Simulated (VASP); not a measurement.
Data:

```xyz
20
Lattice="4.5463 0.0000 0.0000 0.0000 3.2147 0.0000 0.0000 0.0000 31.0941" Properties=species:S:1:pos:R:3 pbc="T T T"
P      1.0999     0.0000    22.9253
P      1.1638     0.0000    19.5818
P      3.4630     1.6073    21.1874
P      1.1709     0.0000    16.3529
P      3.4455     1.6073    17.9644
P      1.1723     0.0000    13.1298
P      3.4440     1.6073    14.7413
P      1.1899     0.0000     9.9067
P      3.4369     1.6073    11.5123
P      3.3730     1.6073     8.1689
B      2.0405     1.6073    22.4421
B      0.0242     0.0000    21.1926
B      2.2973     1.6073    19.5659
B      0.0348     0.0000    17.9640
B      2.3085     1.6073    16.3537
B      0.0354     0.0000    14.7405
B      2.3080     1.6073    13.1301
B      0.0242     0.0000    11.5282
B      2.2973     1.6073     9.9016
B      4.3137     0.0000     8.6520
```

These are PBE GGA, VASP's PBE PAW potentials (set 64) (plane waves; VASP 6.6.1) values and carry that method's errors. Run with PREC = Normal, LREAL = Auto, 450 eV cut-off, 5×6×1 Γ-centred mesh, Gaussian smearing of 0.050 eV, potentials P B.

Question: Estimate the energy per atom (σ→0).

Answer: 
```
Quantity                        Value
---------------------  --------------
energy per atom (σ→0)  -6.287 eV/atom
```

Only differences to runs with the same potentials and settings are physical.

The cell is a thin slab with vacuum, built from BP (zinc blende): (110) face.
